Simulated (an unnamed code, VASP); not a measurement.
# Cross-check of Ag between VASP and the unnamed code, part 2 of 2

Wanted: the spread between two codes on one cell, functional and k mesh. The structure shown is the end of the unnamed-code relaxation below.

VASP 6.6.1 and the unnamed code.

So far. Step 3 (VASP: single point, PBEsol, pair 1): The run ends at a pressure of -0.13 GPa, with forces up to 0.0083 eV/Å.

## Step 4: Side by side

Known differences besides the potentials themselves: the unnamed code cuts the interaction across the vacuum, VASP repeats the sheet with a dipole correction (LDIPOL); the data sets hold 57 valence electrons in the unnamed code (on its PAW soft_1 files) and 33 in VASP; the unnamed code makes its cores anew for this functional, VASP keeps those of its PBE data sets; the unnamed code takes its cutoff from its data sets, VASP runs at 400 eV. Total energies have different zeros and are not compared.

The largest component of a force difference here is 9 meV/Å. Where the cell holds vacuum, a pressure given here is an average over it and none of the material.

## Step 5: unnamed code: relaxation, PBEsol

This run makes the geometry at which the two programs are then compared.

The structure compared here is the end of the unnamed-code relaxation.

input.yaml reads:

```yaml
crystal:
  lattice:
    - [2.8272567473, 0.0, 0.0]
    - [-1.4136283736, 2.4484761661, 0.0]
    - [0.0, 0.0, 33.22234776]
  atoms:
    - { symbol: Ag, position: [0.0, 0.0, 0.195873999] }
    - { symbol: Ag, position: [0.3333333333, 0.6666666667, 0.2665552135] }
    - { symbol: Ag, position: [0.6666666667, 0.3333333333, 0.337236428] }
  periodic: [true, true, false]
kpoints:
  mp_grid: { grid: [18, 18, 1] }
hamiltonian:
  xc: pbesol
  pseudopotentials: { kind: paw, paw: { folder: soft_1 }, xc_functional: pbe }
scf:
  occupations: { method: methfessel_paxton, width: 0.2 }
output:
  forces: true
  stress: true
  eigenvalues: true
  write_density: true
  write_potential: true
  elf: true
  volumetric_format: npy
relax:
  adjacent_minimum: "off"
  f_tol: 0.001
  max_steps: 60
  cell: { stress_2d_tol: 0.002 }
```

On the command line:

```
dft run input.yaml --threads 4 --pin off --max-ram 16384MiB --backend cpu --events-out ev --progress --plain --runs-dir out
```

Numbers of over 12 decimals in the logs are rounded to 6 here.

Log:

```text
[...]
Crystal: 3 atoms, lattice volume = 229.981 Å³
Basis set: ecut = 420 eV, 4539 PW (Γ), exchange–correlation on 40×40×450 points (8 copies of the dense FFT grid, shifted against one another)
Bands: 35, of which v1, the nominal top of the filled ones, is band 29 counted from 1 (28 counted from 0)
Symmetry: 12 space group operations
[...]
k-points: 37 of 324
[...]
° read free of the cell's end (the report's vacuum.weakly_bound_levels)
--- Relaxed structure (4 steps of the walk, 4 accepted, 1 SCFs on fresh bases) ---
[...]
cell:  # Å, volume = 229.8576 Å³
    - [2.826500, -2.8859800140520233e-11, 0]
    - [-1.413250, 2.447820, 0]
    - [0, 0, 33.22234776]
  atoms:
    - { symbol: Ag, position: [0, 0, 0.195824] }
    - { symbol: Ag, position: [0.333333, 0.666667, 0.266555] }
    - { symbol: Ag, position: [0.666667, 0.333333, 0.337286] }
[key lines of the parts left out:]
SCF converged after 7 iterations
Free energy (F): -22566.005256 eV
Fermi energy:    -4.600340 eV
P = ½ c Tr σ = 0.0001 N/m
```

The job ended after 36 s (4 threads of Arm Neoverse V1, shared host; peak memory 0.66 GiB).

## Step 6: VASP: single point, PBEsol, pair 2

The same cell, functional, mesh and smearing now go to VASP, with its own data sets.

INCAR reads:

```
SYSTEM = Ag
PREC = Accurate
ENCUT = 400
EDIFF = 1E-06
NELM = 120
ISMEAR = 1
SIGMA = 0.2
LREAL = .FALSE.
ALGO = Normal
GGA = PS
NBANDS = 22
LASPH = .TRUE.
LORBIT = 11
LWAVE = .FALSE.
LCHARG = .FALSE.
ISIF = 2
LDIPOL = .TRUE.
IDIPOL = 3
DIPOL = 0.5 0.5 0.267
LVHAR = .TRUE.
GGA_COMPAT = .FALSE.
NELMDL = -8
KPAR = 2
```

POSCAR reads:

```
Ag
1.0
    2.8264996335      0.0000000000      0.0000000000
   -1.4132498167      2.4478204864      0.0000000000
    0.0000000000      0.0000000000     33.2223477600
Ag
3
Direct
    0.0000000000      0.0000000000      0.1958244008
    0.3333333333      0.6666666667      0.2665552135
    0.6666666667      0.3333333333      0.3372860262
```

KPOINTS reads:

```
Automatic mesh
0
Gamma
18 18 1
0 0 0
```

The projector-augmented-wave data sets are Ag (PBE family, release 64).

On the command line:

```
mpirun -np 2 vasp_std
```

Log:

```text
[banner, memory and clock lines left out]
running    2 mpi-ranks, on    1 nodes
[...]
[... a notice as in an earlier step ...]

 LDA part: xc-table for (Slater+PW92), standard interpolation
 POSCAR, INCAR and KPOINTS ok, starting setup
[...]
entering main loop
       N       E                     dE             d eps       ncg     rms          rms(c)
DAV:   1     0.184063172645E+03    0.18406E+03   -0.11523E+04  1674   0.947E+02
DAV:   2    -0.379979162994E+01   -0.18786E+03   -0.17832E+03  2094   0.226E+02
DAV:   3    -0.987703808354E+01   -0.60772E+01   -0.60147E+01  1874   0.462E+01
DAV:   4    -0.993286307528E+01   -0.55825E-01   -0.55727E-01  2084   0.480E+00
[...]
DAV:  21    -0.903140359407E+01   -0.38874E-05   -0.59868E-08  1204   0.899E-04    0.187E-04
DAV:  22    -0.903140489425E+01   -0.13002E-05   -0.32012E-08  1090   0.436E-04    0.107E-04
DAV:  23    -0.903140554223E+01   -0.64798E-06   -0.92452E-09  1144   0.299E-04
   1 F= -.90314055E+01 E0= -.90289870E+01  d E =-.725576E-02
```

OUTCAR, selected parts (step 6):

```text
  Total       -0.1839888     -0.1839888     -0.1783448     -0.0000000      0.0000000      0.0000000
  in kB       -1.2824583     -1.2824583     -1.2431179     -0.0000000      0.0000000      0.0000000
  external PRESSURE =      -1.2693448 kB  Pullay stress =       0.0000000 kB

 POSITION                                       TOTAL-FORCE (eV/Angst)
 -----------------------------------------------------------------------------------
      0.00000      0.00000      6.50575         0.000000      0.000000      0.009082
     -0.00000      1.63188      8.85559         0.000000      0.000000      0.000000
      1.41325      0.81594     11.20543        -0.000000      0.000000     -0.009082
 -----------------------------------------------------------------------------------
    total drift:                                0.000000     -0.000000      0.000186

  FREE ENERGIE OF THE ION-ELECTRON SYSTEM (eV)
  ---------------------------------------------------
  free  energy   TOTEN  =        -9.0314055422 eV

  energy  without entropy=       -9.0241497845  energy(sigma->0) =       -9.02898696

[... 1 part as in an earlier step ...]

[... 2 further parts left out ...]
[key lines of the parts left out:]
E-fermi :  -1.7018
```

The run ends at a pressure of -0.13 GPa, with forces up to 0.0091 eV/Å.

## Step 7: Differences

What differs besides the data sets and the points named for the pairs above, as far as they apply: the data sets hold 57 valence electrons in the unnamed code (on its PAW soft_1 files) and 33 in VASP; the cutoff is 420 eV in the unnamed code and 400 eV in VASP. Total energies have different zeros and are not compared.

The largest component of a force difference here is 9 meV/Å. Where the cell holds vacuum, a pressure given here is an average over it and none of the material.

## Step 8: Outcome

| Item | Value |
| --- | --- |
| r.m.s. force difference (single point, PBEsol, pair 1) | 4.4 meV/Å |
| r.m.s. force difference (single point, PBEsol, pair 2) | 4.3 meV/Å |

What this shows: The r.m.s. force difference is 4.4 meV/Å (single point, PBEsol, pair 1), within the 12 meV/Å picked in this series as the mark of a large difference. The data sets hold unlike numbers of valence electrons (57 in the unnamed code and 33 in VASP), so part of the differences may come from the potentials. How closely two codes agree says nothing of how well the functional describes the real material.

[Lines on the potential files, build, host, timing and source positions are cut from VASP's logs without a mark.]

[Logs are printed without paths, hosts, clocks, repeated set-up lines and the standing remarks that a program may print on its own settings, such as how far it seeks lower states.]

[Hosts, paths, dates, database ids (printed as entryN), source tags and the programs' standing remarks are cut or masked in the printed files.]

[VASP runs that did not converge can be left out without a line of their own.]
